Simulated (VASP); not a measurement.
Method: PBE GGA, VASP's PBE PAW potentials (set 64) (plane waves; VASP 6.6.1).

Input for VASP

**INCAR**
```
SIGMA  =  0.1   # width (eV)
ALGO  =  Normal   # blocked Davidson
GGA  =  PE   # PBE
SYSTEM  =  Mg(AlGe)2
PREC  =  Accurate
LASPH  =  .TRUE.   # aspherical one-centre terms
ISIF  =  2
LWAVE  =  .FALSE.
LREAL  =  .FALSE.   # projection in real space or not
EDIFF  =  1E-2   # SCF stop (eV)
LMAXMIX  =  4
NELM  =  100
LCHARG  =  .FALSE.
ISMEAR  =  1   # Methfessel-Paxton
ENCUT  =  400   # plane-wave cut-off (eV)
```

**KPOINTS**
```
Automatic mesh
0
G
 8 8 4
```

**POSCAR**
```
Mg(AlGe)2
6.754120
  0.6060833980   0.0000000000   0.0000000000
 -0.3030416990   0.5248836266   0.0000000000
  0.0000000000   0.0000000000   1.0000000000
Mg Al Ge
1 2 2
Cartesian
  0.0000000000   0.0000000000   0.0000000000
  0.3030420020   0.1749610339   0.3675900000
 -0.0000003030   0.3499225927   0.6324100000
  0.3030420020   0.1749610339   0.7569500000
 -0.0000003030   0.3499225927   0.2430500000
```

POTCAR, in this order: Mg Al Ge_d (PBE.64 set). Program: vasp_std.

### Question
Predict the energy per atom (σ→0) that this run prints at its loose SCF stop.

### Answer

| Property | Value |
|---|---|
| energy per atom (σ→0) | -3.688 eV/atom |

### OSZICAR
```
...
DAV:   2     0.158014930281E+02   -0.21629E+03   -0.21171E+03  1570   0.593E+02
DAV:   3    -0.178334731213E+02   -0.33635E+02   -0.33187E+02  1816   0.155E+02
DAV:   4    -0.190616085032E+02   -0.12281E+01   -0.12272E+01  1822   0.336E+01
DAV:   5    -0.190914547341E+02   -0.29846E-01   -0.29844E-01  2026   0.556E+00    0.464E+00
DAV:   6    -0.185718238095E+02    0.51963E+00   -0.71275E-01  1698   0.367E+00    0.257E+00
DAV:   7    -0.184423682713E+02    0.12946E+00   -0.49198E-01  1534   0.376E+00    0.606E-01
DAV:   8    -0.184399528293E+02    0.24154E-02   -0.43303E-02  1572   0.180E+00
   1 F= -.18439953E+02 E0= -.18439580E+02  d E =-.111873E-02
```

The structure comes from a computed database's Al2MgGe2 entry (P-3m1); how it stands against other phases isn't given here. The cell was not relaxed at this level. With EDIFF = 1E-2 the SCF stops before the density has settled, which harms forces and pressure far more than the energy: the run prints a pressure of 5.96 GPa and a largest force of 0.01177 Ry/bohr, which may be largely convergence error and shouldn't be read as properties of the crystal. The run is one of a series of settings (EDIFF = 1E-2 against the base run), some of them coarse on purpose.
